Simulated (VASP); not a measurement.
```
CELL_PARAMETERS angstrom
      0.00000     2.18970     2.18970
      2.20065     0.00000     2.18970
      2.20065     2.18970     0.00000
ATOMIC_POSITIONS crystal
  Si 0.00000 0.00000 0.00000
  C  0.25000 0.25000 0.25000
```

Calculation: PBE GGA, VASP's PBE PAW potentials (set 64) (plane waves; VASP 6.6.1). Numerical set-up: 600 eV cut-off, 10×10×10 Γ-centred mesh, Gaussian smearing of 0.050 eV, potentials Si C.

### Question
What does the run give for the energy per atom (σ→0), pressure?

### Answer

The energy per atom (σ→0) is -726.6 kJ/mol-atom. The pressure is -1.19 GPa.

The absolute energy has meaning only against runs of the same code, potentials and settings.

The compound is SiC in the zinc blende structure. This cell was strained or had an atom moved on purpose.
